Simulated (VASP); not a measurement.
ZnF2 (rutile): the cohesive energy from VASP (plane waves, PAW) at several levels of theory. Atoms are spin-polarised in a large box without symmetry, with the spin fixed by Hund's rule, and may not be in the lowest state of each functional; no zero-point energy is added.

```csv
level,cohesive energy (eV/atom),error against measurement
LDA,4.25,+16.1 %
PBE,3.41,-6.8 %
PBEsol,3.71,+1.3 %
SCAN,3.60,-1.7 %
r2SCAN,3.63,-0.8 %
```

Measured: 3.66 eV/atom at 0 K (as given by CRC Handbook of Chemistry and Physics, Standard Thermodynamic Properties of Chemical Substances; atomisation enthalpy at 298 K (3.640) less the gas atoms' H298-H0 (0.066), plus the solid's thermal (0.042) and zero-point (0.043) energy from a Debye model with theta = 446 K fitted to S(298) = 73.7 J/(mol K); atoms in their measured spin-orbit ground levels; the uncertainty is an estimate of this correction alone).

The cell of the LDA run:

```yaml
crystal:
  lattice:
    - [4.64319, 0.00000, 0.00000]
    - [0.00000, 4.64319, 0.00000]
    - [0.00000, 0.00000, 3.09844]
  atoms:
    - { symbol: Zn, position: [0.00000, 0.00000, 0.00000] }
    - { symbol: Zn, position: [0.50000, 0.50000, 0.50000] }
    - { symbol: F, position: [0.30322, 0.30322, 0.00000] }
    - { symbol: F, position: [0.80322, 0.19678, 0.50000] }
    - { symbol: F, position: [0.19678, 0.80322, 0.50000] }
    - { symbol: F, position: [0.69678, 0.69678, 0.00000] }
```

Only levels that ran to the end are used. Left out are those held back, those with too coarse a band path, GW runs whose mesh misses a band edge, hybrids' fits of cells that aren't cubic and levels without matching references; a question may draw on a part of the rest.
